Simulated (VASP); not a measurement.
Calculation: LDA (Ceperley-Alder, Perdew-Zunger), VASP's LDA PAW potentials (set 64) (plane waves; VASP 6.6.1).

Input for VASP

File POSCAR:
```
C
1.0
  3.5001347505   0.0000000000   0.0000000000
  0.0000000000   2.5004460483   0.0000000000
  0.0000000000   0.0000000000   2.5104478325
C
4
Cartesian
  0.0000000000   0.0000000000   0.0000000000
  0.8750336876   0.0000000000   1.2552239163
  1.7500673753   1.2502230242   1.2552239163
  2.6251010629   1.2502230242   0.0000000000
```

### KPOINTS
```
Regular mesh
0
G
6 9 9
```

### INCAR
```
LATTICE_CONSTRAINTS = .FALSE. .FALSE. .TRUE.
PREC = Accurate
LASPH = .True.   # aspherical one-centre terms
SIGMA = 0.05
ISMEAR = 0   # Gaussian
ISIF = 3
ALGO = Normal   # blocked Davidson
SYSTEM = C
EDIFF = 1E-6
LCHARG = .False.
LREAL = .False.
ENCUT = 620
NELM = 100
EDIFFG = -0.01
NSW = 30   # most ionic steps
LWAVE = .False.
IBRION = 2
```

POTCAR, in this order: C (LDA.64 set). Program: vasp_std.

Output

### OSZICAR
```
       N       E                     dE             d eps       ncg     rms          rms(c)
DAV:   1     0.354185372178E+02    0.35419E+02   -0.99810E+03  2400   0.152E+03
DAV:   2    -0.397640994124E+02   -0.75183E+02   -0.69204E+02  3432   0.232E+02
DAV:   3    -0.422207466639E+02   -0.24566E+01   -0.24420E+01  3136   0.403E+01
DAV:   4    -0.422437657317E+02   -0.23019E-01   -0.22995E-01  2984   0.431E+00
DAV:   5    -0.422441284093E+02   -0.36268E-03   -0.36254E-03  3064   0.499E-01    0.834E+00
DAV:   6    -0.409505175641E+02    0.12936E+01   -0.90325E-01  2648   0.753E+00    0.484E+00
DAV:   7    -0.405006481918E+02    0.44987E+00   -0.10170E+00  2672   0.809E+00    0.107E+00
DAV:   8    -0.405000098235E+02    0.63837E-03   -0.18295E-02  2964   0.119E+00    0.448E-02
DAV:   9    -0.404999960771E+02    0.13746E-04   -0.22968E-04  2880   0.135E-01    0.241E-02
DAV:  10    -0.405000005616E+02   -0.44845E-05   -0.70566E-06  2980   0.241E-02    0.404E-03
DAV:  11    -0.405000001764E+02    0.38526E-06   -0.85139E-07  2012   0.793E-03
   1 F= -.40500000E+02 E0= -.40500000E+02  d E =-.405000E+02
       N       E                     dE             d eps       ncg     rms          rms(c)
DAV:   1    -0.405016765550E+02   -0.16760E-02   -0.16410E-01  2856   0.402E+00    0.263E-01
DAV:   2    -0.405004393805E+02    0.12372E-02   -0.45252E-03  2880   0.654E-01    0.164E-01
DAV:   3    -0.404997297656E+02    0.70961E-03   -0.14203E-03  2936   0.377E-01    0.155E-02
DAV:   4    -0.404997355215E+02   -0.57559E-05   -0.10497E-04  2864   0.923E-02    0.131E-02
DAV:   5    -0.404997338843E+02    0.16371E-05   -0.28175E-06  2640   0.164E-02    0.143E-03
DAV:   6    -0.404997338892E+02   -0.48601E-08   -0.19346E-07  1560   0.431E-03
   2 F= -.40499734E+02 E0= -.40499734E+02  d E =0.266287E-03
       N       E                     dE             d eps       ncg     rms          rms(c)
DAV:   1    -0.405015728217E+02   -0.18389E-02   -0.45592E-02  2840   0.211E+00    0.139E-01
DAV:   2    -0.405012267187E+02    0.34610E-03   -0.12624E-03  2860   0.346E-01    0.864E-02
DAV:   3    -0.405010279126E+02    0.19881E-03   -0.39763E-04  2948   0.200E-01    0.819E-03
DAV:   4    -0.405010295184E+02   -0.16058E-05   -0.29331E-05  2836   0.488E-02    0.691E-03
DAV:   5    -0.405010290555E+02    0.46283E-06   -0.72949E-07  1720   0.859E-03
   3 F= -.40501029E+02 E0= -.40501029E+02  d E =-.102888E-02
       N       E                     dE             d eps       ncg     rms          rms(c)
DAV:   1    -0.405009096115E+02    0.11991E-03   -0.15218E-02  2608   0.119E+00    0.191E-02
DAV:   2    -0.405009204842E+02   -0.10873E-04   -0.15037E-04  2992   0.113E-01    0.126E-02
DAV:   3    -0.405009181746E+02    0.23096E-05   -0.54405E-06  2824   0.225E-02    0.168E-03
DAV:   4    -0.405009181634E+02    0.11225E-07   -0.32099E-07  1564   0.560E-03
   4 F= -.40500918E+02 E0= -.40500918E+02  d E =0.110892E-03
       N       E                     dE             d eps       ncg     rms          rms(c)
DAV:   1    -0.405010507026E+02   -0.13253E-03   -0.75212E-03  2600   0.834E-01    0.134E-02
DAV:   2    -0.405010560343E+02   -0.53317E-05   -0.73855E-05  3012   0.790E-02    0.887E-03
DAV:   3    -0.405010548868E+02    0.11475E-05   -0.26677E-06  2580   0.158E-02    0.117E-03
DAV:   4    -0.405010548836E+02    0.32463E-08   -0.18296E-07  1452   0.428E-03
   5 F= -.40501055E+02 E0= -.40501055E+02  d E =-.258281E-04
```

### OUTCAR
```
------------------------ aborting loop because EDIFF is reached ----------------------------------------
  FORCE on cell =-STRESS in cart. coord.  units (eV):
  Direction    XX          YY          ZZ          XY          YZ          ZX
  --------------------------------------------------------------------------------------
  Total        1.3936515      0.0714415     -0.0035265      0.0000000      0.0000000      0.0000000
  in kB      101.9863197      5.2280313     -0.2580688      0.0000000      0.0000000      0.0000000
  external PRESSURE =      35.6520941 kB  Pullay stress =       0.0000000 kB
  volume of cell :       21.89
      direct lattice vectors                 reciprocal lattice vectors
     3.500134751  0.000000000  0.000000000     0.285703286  0.000000000  0.000000000
     0.000000000  2.500446048  0.000000000     0.000000000  0.399928645  0.000000000
     0.000000000  0.000000000  2.501615697     0.000000000  0.000000000  0.399741655
 POSITION                                       TOTAL-FORCE (eV/Angst)
 -----------------------------------------------------------------------------------
      0.00004      0.00000      0.00000        -0.000810     -0.000000     -0.000000
      0.87499      0.00000      1.25081         0.000810     -0.000000      0.000000
      1.75011      1.25022      1.25081        -0.000810      0.000000     -0.000000
      2.62506      1.25022      0.00000         0.000810      0.000000      0.000000
 -----------------------------------------------------------------------------------
    total drift:                                0.000000      0.000000     -0.000000
  FREE ENERGIE OF THE ION-ELECTRON SYSTEM (eV)
  ---------------------------------------------------
  free  energy   TOTEN  =       -40.5010548836 eV

  energy  without entropy=      -40.5010548836  energy(sigma->0) =      -40.50105488

 reached required accuracy - stopping structural energy minimisation
```
(Selected blocks of OUTCAR.)

CONTCAR:
```
C
   1.00000000000000
     3.5001347505000000    0.0000000000000000    0.0000000000000000
     0.0000000000000000    2.5004460483000002    0.0000000000000000
     0.0000000000000000    0.0000000000000000    2.5016156974410491
  C
     4
Direct
     0.0000119820649440    0.0000000000000000    0.0000000000000000
     0.2499880179350559    0.0000000000000000    0.5000000000000000
     0.5000119820649440    0.5000000000000000    0.5000000000000000
     0.7499880179350560    0.5000000000000000    0.0000000000000000
```

### OUTCAR
```
 val. band max:       10.3558057411   @ k =   0.0000   0.0000   0.0000

 cond. band min:      14.2982673224   @ k =   0.3333   0.0000   0.0000


 Fermi energy:        10.6329081029

 k-point     1 :       0.0000    0.0000    0.0000
  band No.  band energies     occupation
      1     -11.5485      2.00000
      2      -2.5026      2.00000
      3      -2.4979      2.00000
      4       3.6303      2.00000
      5       3.6408      2.00000
      6      10.1944      2.00000
      7      10.1970      2.00000
      8      10.3558      2.00000
      9      14.8591      0.00000
     10      14.8788      0.00000
     11      15.8074      0.00000
     12      15.9432      0.00000

 k-point     2 :       0.1667    0.0000    0.0000
  band No.  band energies     occupation
      1     -11.2825      2.00000
      2      -5.1218      2.00000
      3       0.3587      2.00000
      4       3.8904      2.00000
      5       3.9008      2.00000
      6       9.2441      2.00000
      7       9.2490      2.00000
      8       9.7681      2.00000
      9      14.3392      0.00000
     10      15.6048      0.00000
     11      16.0241      0.00000
     12      17.0981      0.00000

 k-point     3 :       0.3333    0.0000    0.0000
  band No.  band energies     occupation
      1     -10.4878      2.00000
      2      -7.3738      2.00000
      3       3.2541      2.00000
      4       4.6596      2.00000
      5       4.6696      2.00000
      6       7.5135      2.00000
      7       7.5210      2.00000
      8       8.1925      2.00000
      9      14.2983      0.00000
     10      15.1226      0.00000
     11      17.9390      0.00000
     12      19.4600      0.00000

 k-point     4 :       0.5000    0.0000    0.0000
  band No.  band energies     occupation
      1      -9.1769      2.00000
      2      -9.1769      2.00000
      3       5.8988      2.00000
      4       5.8988      2.00000
      5       5.9078      2.00000
      6       5.9078      2.00000
...
```

The compound is C in the diamond structure. This cell is bulk, without surfaces, strained as in a (110) film: -1 % along x and 0 % along y, with the length along z relaxed. Symmetry was kept, so distortions that lower it aren't found.
